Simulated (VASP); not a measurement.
# ErB4 (I4/mmm) in VASP: single point with PBE

Aim: the single point of ErB4 with PBE.

Everything below comes from runs of VASP 6.6.1. Logs are shortened: lines on timing, memory, paths and dates and some standing lists are left out, and cuts for length are marked.

**1. The cell of the first run**

Symmetry: I4/mmm, No. 139, tetragonal system. Conventional cell: a = 3.339 Å, b = 3.339 Å, c = 7.964 Å, α = 90.00°, β = 90.00°, γ = 90.00°. Er (site symmetry 4/mmm) has 18 B at 2.59 to 2.91 Å and 4 Er at 3.34 Å within 3.4 Å. Within 2.6 Å of B (site symmetry -4m2) lie 8 B at 1.91 to 2.36 Å and 4 Er at 2.60 Å. Within 2.6 Å of B (site symmetry 4mm) lie 5 B at 1.91 to 2.14 Å and 4 Er at 2.59 Å.

The cell was generated, and may not be a known phase.

**2. Single point, PBE**

File INCAR:

```
  PREC = Accurate
  ENCUT = 600
  EDIFF = 1E-6
  ISMEAR = 0
  SIGMA = 0.1
  LREAL = F
  LASPH = T
  NELM = 200
  ALGO = Normal
  ISIF = 2
  LWAVE = F
  LCHARG = T
  GGA = PE
  LELF = T
  LVHAR = T
  NBANDS = 25
  GGA_COMPAT = F
  LMAXMIX = 6
```

File KPOINTS:

```
regular mesh
0
Gamma
  8 8 8
```

File POSCAR:

```
ErB4
1.0
   -1.6696429588      1.6696429588      3.9822359567
    1.6696429588     -1.6696429588      3.9822359567
    1.6696429588      1.6696429588     -3.9822359567
Er B
1 4
Direct
    0.5000000000      0.5000000000      0.0000000000
    0.2500000000      0.7500000000      0.5000000000
    0.1344730879      0.1344730879      0.0000000000
    0.8655269121      0.8655269121      0.0000000000
    0.7500000000      0.2500000000      0.5000000000
```

Potentials or basis: VASP PAW PBE potentials, release 64 (Er, B).

Started as:

```sh
$ cat potpaw_PBE.64/Er/POTCAR potpaw_PBE.64/B/POTCAR > POTCAR
$ mpirun -np 1 vasp_std > vasp.out
```

OUTCAR:

```text
PREC = Accurate
   ENCUT = 600
   EDIFF = 1E-6
   ISMEAR = 0
   LREAL = F
   LASPH = T
   NELM = 200
   ISIF = 2
   GGA = PE

 ion  position               nearest neighbor table
   1  0.500  0.500  0.000-   3 2.59   3 2.59   3 2.59   4 2.59   3 2.59   4 2.59   4 2.59   4 2.59
                             2 2.60   5 2.60   5 2.60   2 2.60   2 2.60   2 2.60   5 2.60   5 2.60
   2  0.250  0.750  0.500-   4 1.91   3 1.91   4 1.91   3 1.91   1 2.60   1 2.60   1 2.60   1 2.60

   3  0.134  0.134  0.000-   5 1.91   2 1.91   2 1.91   5 1.91   4 2.14   1 2.59   1 2.59   1 2.59
                             1 2.59   1 2.91
   4  0.866  0.866  0.000-   5 1.91   2 1.91   2 1.91   5 1.91   3 2.14   1 2.59   1 2.59   1 2.59
                             1 2.59   1 2.91
   5  0.750  0.250  0.500-   4 1.91   3 1.91   4 1.91   3 1.91   1 2.60   1 2.60   1 2.60   1 2.60

  LATTYP: Found a body centered tetragonal cell.
 ALAT       =     3.3392859176
 C/A-ratio  =     2.3850823529

  Lattice vectors:

 A1 = (  -1.6696429588,   1.6696429588,   3.9822359567)
 A2 = (   1.6696429588,  -1.6696429588,   3.9822359567)
 A3 = (   1.6696429588,   1.6696429588,  -3.9822359567)

Analysis of symmetry for initial positions (statically):
=====================================================================
 Subroutine PRICEL returns:
 Original cell was already a primitive cell.

 Routine SETGRP: Setting up the symmetry group for a
 body centered tetragonal supercell.

 Subroutine GETGRP returns: Found 16 space group operations
 (whereof 16 operations were pure point group operations)
 out of a pool of 16 trial point group operations.

The static configuration has the point symmetry D_4h.

Analysis of symmetry for dynamics (positions and initial velocities):
=====================================================================
 Subroutine PRICEL returns:
 Original cell was already a primitive cell.

 Routine SETGRP: Setting up the symmetry group for a
 body centered tetragonal supercell.

 Subroutine GETGRP returns: Found 16 space group operations
 (whereof 16 operations were pure point group operations)
 out of a pool of 16 trial point group operations.

The dynamic configuration has the point symmetry D_4h.

 Subroutine INISYM returns: Found 16 space group operations
 (whereof 16 operations are pure point group operations),
 and found     1 'primitive' translations

----------------------------------------------------------------------------------------

                                     Primitive cell

  volume of cell :      44.4052

  direct lattice vectors                    reciprocal lattice vectors
    -1.669642959  1.669642959  3.982235957     0.000000000  0.299465222  0.125557603
     1.669642959 -1.669642959  3.982235957     0.299465222  0.000000000  0.125557603
     1.669642959  1.669642959 -3.982235957     0.299465222  0.299465222  0.000000000

  length of vectors
     4.629645606  4.629645606  4.629645606     0.324721621  0.324721621  0.423507779

  position of ions in fractional coordinates (direct lattice)
     0.500000000  0.500000000  0.000000000
     0.250000000  0.750000000  0.500000000
     0.134473088  0.134473088  0.000000000
     0.865526912  0.865526912  0.000000000
     0.750000000  0.250000000  0.500000000

  ion indices of the primitive-cell ions
   primitive index   ion index
                 1           1
                 2           2
                 3           3
                 4           4
                 5           5

----------------------------------------------------------------------------------------

 KPOINTS: regular mesh

Automatic generation of k-mesh.
 Grid dimensions read from file:
 generate k-points for:    8    8    8

 Generating k-lattice:

  Cartesian coordinates                     Fractional coordinates (reciprocal lattice)
     0.000000000  0.037433153  0.015694700     0.125000000 -0.000000000  0.000000000
     0.037433153  0.000000000  0.015694700    -0.000000000  0.125000000  0.000000000
     0.037433153  0.037433153  0.000000000     0.000000000  0.000000000  0.125000000

  Length of vectors
     0.040590203  0.040590203  0.052938472

  Shift w.r.t. Gamma in fractional coordinates (k-lattice)
     0.000000000  0.000000000  0.000000000

 Subroutine IBZKPT returns following result:
 ===========================================

 Found     59 irreducible k-points:

 Following reciprocal coordinates:
            Coordinates               Weight
  0.000000  0.000000  0.000000      1.000000
  0.125000  0.000000  0.000000      8.000000
  0.250000  0.000000  0.000000      8.000000
  0.375000  0.000000  0.000000      8.000000
  0.500000  0.000000  0.000000      4.000000
  0.125000  0.125000  0.000000      8.000000
[... 16 lines left out ...]
  0.250000  0.125000  0.125000     16.000000
  0.375000  0.125000  0.125000      8.000000
 [... further k-points ...]
   k-points           NKPTS =     59   k-points in BZ     NKDIM =     59   number of bands    NBANDS=     25
   number of dos      NEDOS =    301   number of ions     NIONS =      5
   total plane-waves  NPLWV =  64000
   dimension x,y,z NGX =    40 NGY =   40 NGZ =   40
   dimension x,y,z NGXF=    80 NGYF=   80 NGZF=   80
   ions per type =               1   4
   NGX,Y,Z   is equivalent  to a cutoff of  14.36, 14.36, 14.36 a.u.
   NGXF,Y,Z  is equivalent  to a cutoff of  28.73, 28.73, 28.73 a.u.
 SYSTEM =  unknown system
   PREC   = accura    normal or accurate (medium, high low for compatibility)
   ISTART =      0    job   : 0-new  1-cont  2-samecut
   ICHARG =      2    charge: 1-file 2-atom 10-const
   ISPIN  =      1    spin polarized calculation?
   LNONCOLLINEAR =      F non collinear calculations
   LSORBIT =      F    spin-orbit coupling
   LASPH  =      T    aspherical Exc in radial PAW
   ENCUT  =  600.0 eV  44.10 Ry    6.64 a.u.   9.25  9.25  9.25*2*pi/ulx,y,z
   NELM   =    200;   NELMIN=  2; NELMDL= -5     # of ELM steps
   EDIFF  = 0.1E-05   stopping-criterion for ELM
   LREAL  =      F    real-space projection
   EDIFFG = 0.1E-04   stopping-criterion for IOM
   NSW    =      0    number of steps for IOM
   IBRION =     -1    ionic relax: 0-MD 1-quasi-New 2-CG
   NFREE  =      0    steps in history (QN), initial steepest desc. (CG)
   ISIF   =      2    stress and relaxation
   ISYM   =      2    0-nonsym 1-usesym 2-fastsym
   POTIM  = 0.5000    time-step for ionic-motion
   TEBEG  =    0.0;   TEEND  =   0.0 temperature during run
   PSTRESS=    0.0 pullay stress
   NELECT =      34.0000    total number of electrons
   NUPDOWN=      -1.0000    fix difference up-down
   EMIN   =  10.00;   EMAX   =-10.00  energy-range for DOS
   EFERMI =   0.00;   METHOD = LEGACY
   ISMEAR =     0;   SIGMA  =   0.10  broadening in eV -4-tet -1-fermi 0-gaus
   EFERMI_NEDOS =   21; number of points for ismear=-14 and -15
   IALGO  =     38    algorithm
   IMIX   =      4    mixing-type and parameters
     AMIX     =   0.40;   BMIX     =  1.00
     AMIX_MAG =   1.60;   BMIX_MAG =  1.00
  volume/ion in A,a.u.               =       8.88        59.93
  Fermi-wavevector in a.u.,A,eV,Ry     =   1.497694  2.830231 30.519053  2.243087
  Thomas-Fermi vector in A             =   2.609549
   LORBIT       =      0    0 simple, 1 ext, 2 COOP (PROOUT), +10 PAW based schemes
   GGA     = PE    functional components
   LHFCALC =     F    Hartree Fock is set to
   AEXX    =    0.0000 exact exchange contribution
   IVDW    =     0    specifies the selected vdW correction
   LEPSILON=     F    determine dielectric tensor
   LRPA    =     F    only Hartree local field effects (RPA)
 non-spin polarized calculation
 Gauss-broadening in eV      SIGMA  =   0.10
  energy-cutoff  :      600.00
  volume of cell :       44.41
 maximum number of plane-waves:      1500
 NGX is ok and might be reduce to    40
   NGX = 19   NGY = 19   NGZ = 19

 number of electron      34.0000004 magnetization

 Free energy of the ion-electron system (eV)
  ---------------------------------------------------
  ext. energy  EPLUGINS =         0.00000000
  ---------------------------------------------------
  free energy    TOTEN  =       -31.39349699 eV

  energy without entropy =      -31.30714094  energy(sigma->0) =      -31.35031897

 E-fermi :   6.5090     XC(G=0): -12.6993

 val. band max:        6.5017419194   @ k =  -0.2500  -0.3750   0.2500
 cond. band min:       6.5103087061   @ k =  -0.3750  -0.3750   0.3750
 fundamental gap:      0.0085667868
 Fermi energy:         6.5089920170

 k-point     1 :       0.0000    0.0000    0.0000
  band No.  band energies     occupation
      1     -40.9851      2.00000
      2     -15.6797      2.00000
      3     -15.1098      2.00000
      4     -15.1098      2.00000
      5      -7.8248      2.00000
      6       0.4974      2.00000
[... 17 lines left out ...]
     24      14.1601      0.00000
     25      14.6579      0.00000

 k-point     2 :       0.1250    0.0000    0.0000
  band No.  band energies     occupation
      1     -40.9795      2.00000
      2     -15.6786      2.00000
      3     -15.2455      2.00000
      4     -15.0981      2.00000
      5      -7.5518      2.00000
      6      -0.6515      2.00000
[... 17 lines left out ...]
     24      13.5191      0.00000
     25      14.2957      0.00000

 k-point     3 :       0.2500    0.0000    0.0000
  band No.  band energies     occupation
      1     -40.9661      2.00000
      2     -15.6840      2.00000
      3     -15.5421      2.00000
      4     -15.0694      2.00000
      5      -6.8224      2.00000
      6      -2.0719      2.00000
[... 552 lines left out ...]
 k-point    23 :       0.2500    0.1250    0.1250
  band No.  band energies     occupation
      1     -40.9345      2.00000
      2     -15.7663      2.00000
      3     -15.5880      2.00000
      4     -15.4310      2.00000
      5      -5.1923      2.00000
      6      -2.8560      2.00000
[... 17 lines left out ...]
     24      13.2454      0.00000
     25      14.5002      0.00000

 k-point    24 :       0.3750    0.1250    0.1250
  band No.  band energies     occupation
      1     -40.9290      2.00000
      2     -15.8677      2.00000
      3     -15.5815      2.00000
      4     -15.4145      2.00000
      5      -4.3537      2.00000
      6      -3.8163      2.00000
[... 17 lines left out ...]
     24      14.1535      0.00000
     25      14.1651      0.00000

 [... further k-points ...]
[... 5 lines left out ...]
  --------------------------------------------------------------------------------------
  -------------------------------------------------------------------------------------
  Total       -1.6391057     -1.6391057     -1.1822969      0.0000000      0.0000000      0.0000000
  in kB      -59.1402749    -59.1402749    -42.6582404      0.0000000      0.0000000      0.0000000
  external PRESSURE =     -53.6462634 kB  Pullay stress =       0.0000000 kB

 VOLUME and BASIS-vectors are now :
 -----------------------------------------------------------------------------
  energy-cutoff  :      600.00
  volume of cell :       44.41
      direct lattice vectors                 reciprocal lattice vectors
    -1.669642959  1.669642959  3.982235957     0.000000000  0.299465222  0.125557603
     1.669642959 -1.669642959  3.982235957     0.299465222  0.000000000  0.125557603
     1.669642959  1.669642959 -3.982235957     0.299465222  0.299465222  0.000000000

 POSITION                                       TOTAL-FORCE (eV/Angst)
 -----------------------------------------------------------------------------------
      0.00000      0.00000      3.98224         0.000000      0.000000     -0.000000
      1.66964      0.00000      1.99112         0.000000      0.000000     -0.000000
      0.00000      0.00000      1.07101        -0.000000     -0.000000     -0.312103
      0.00000      0.00000      6.89346         0.000000      0.000000      0.312103
      0.00000      1.66964      1.99112         0.000000      0.000000      0.000000
 -----------------------------------------------------------------------------------
    total drift:                               -0.000000     -0.000000      0.000000

  FREE ENERGIE OF THE ION-ELECTRON SYSTEM (eV)
  ---------------------------------------------------
  free  energy   TOTEN  =       -31.3934969896 eV

  energy  without entropy=      -31.3071409442  energy(sigma->0) =      -31.35031897
```

Run time: 9.1 min. Hardware: 1 thread of Intel Xeon 8481C, shared host; peak memory 0.31 GiB.

Results:

* Free energy: -31.3935 eV
* Pressure: -5.4 GPa
* Largest force: 0.312 eV/Å
* Band gap on the k mesh: zero (bands 17 and 18 overlap by 0.26 eV)

Forces in eV/Å, atoms in the order of the input:
```
Er   0.000  0.000  0.000
B    0.000  0.000  0.000
B    0.000  0.000 -0.312
B    0.000  0.000  0.312
B    0.000  0.000  0.000
```

Stress tensor (GPa, compression positive):
```
-5.91  0.00  0.00
 0.00 -5.91  0.00
 0.00  0.00 -4.27
```

Caveat: the cell stands under tension; spin-orbit coupling is left out, which moves the levels of the heavy elements; semilocal functionals describe open f shells poorly, which spoils levels, moments and volumes. Spin polarisation is off, so any magnetic state and its effect on volume and gap are missing.
